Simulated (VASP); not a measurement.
VASP runs on Li₃YSb₂ (space group P-3m1) share one base input (PBEsol GGA, plane waves, VASP's PBE PAW potentials (set 64)) and change the settings named in each case.

KPOINTS:
```
Automatic mesh
0
Gamma
6 6 3
0 0 0
```

### POSCAR
```
Li3YSb2
1
    4.5314800000     0.0000000000     0.0000000000
   -2.2657400000     3.9243770000     0.0000000000
    0.0000000000     0.0000000000     7.1873900000
Li Y Sb
3 1 2
Direct
  0.3333330000   0.6666670000   0.6510100000
  0.6666670000   0.3333330000   0.3489900000
  0.0000000000   0.0000000000   0.5000000000
  0.0000000000   0.0000000000   0.0000000000
  0.3333330000   0.6666670000   0.2492500000
  0.6666670000   0.3333330000   0.7507500000
```

**INCAR**
```
EDIFF  =  1E-6
LWAVE  =  F
PREC  =  Accurate
ALGO  =  Normal   # blocked Davidson
NELM  =  100
ISIF  =  2   # forces and stress, cell fixed
LREAL  =  F
GGA  =  PS   # PBEsol
LMAXMIX  =  4   # l cut-off of mixed one-centre charges
ISMEAR  =  -1   # Fermi-Dirac
ENCUT  =  400   # plane-wave cut-off (eV)
SIGMA  =  0.136   # width (eV)
LASPH  =  T
SYSTEM  =  Li3YSb2
LCHARG  =  F
```

POTCAR, in this order: Li_sv Y_sv Sb (PBE.64 set). Program: vasp_std.

```
change                                                                                                                                                              E(σ→0) (eV/atom)  pressure (GPa)  −TS (eV)
------------------------------------------------------------------------------------------------------------------------------------------------------------------  ----------------  --------------  --------
base run                                                                                                                                                                     -4.5018           -2.69   -0.0379
GGA removed, POTCAR Li_sv Y_sv Sb (LDA.64 set)                                                                                                                               -4.6829           -4.45   -0.0380
GGA_COMPAT = .FALSE., LNONCOLLINEAR = .TRUE., LSORBIT = .TRUE., MAGMOM = 0.0 0.0 0.0 0.0 0.0 0.0 0.0 0.0 0.0 0.0 0.0 0.0 0.0 0.0 0.0 0.0 0.0 0.0, program vasp_ncl           -4.5305               …         …
KPOINTS 7×7×4 Γ-centred mesh                                                                                                                                                 -4.5031           -2.71   -0.0333
```

Problem. What belongs in the gaps?

Solution. 
- GGA_COMPAT = .FALSE., LNONCOLLINEAR = .TRUE., LSORBIT = .TRUE., MAGMOM = 0.0 0.0 0.0 0.0 0.0 0.0 0.0 0.0 0.0 0.0 0.0 0.0 0.0 0.0 0.0 0.0 0.0 0.0, program vasp_ncl, pressure (GPa): -2.70
- GGA_COMPAT = .FALSE., LNONCOLLINEAR = .TRUE., LSORBIT = .TRUE., MAGMOM = 0.0 0.0 0.0 0.0 0.0 0.0 0.0 0.0 0.0 0.0 0.0 0.0 0.0 0.0 0.0 0.0 0.0 0.0, program vasp_ncl, −TS (eV): -0.0396

Energies of different potentials or functionals have different zeros.  Unless said otherwise, spin-orbit coupling is left out, though it shifts the bands of the heavy elements here. At 400 eV the pressure can carry a Pulay error. The denser k-mesh moves both the pressure and −TS by more than spin-orbit coupling does, so the small spin-orbit shifts in these two columns are not converged and hold only for the 6×6×3 mesh.

Left out are runs that ran out of time, are held back, or changed the cell or the kind of run, fixed moments of cells without a moment, rows past the twelfth, gaps on odd meshes, pressures of charged cells and columns that move by less than the noise.

The structure comes from a computed database's Li3YSb2 entry (P-3m1); how it stands against other phases isn't given here. The cell was not relaxed at this level, forces remain on its atoms.
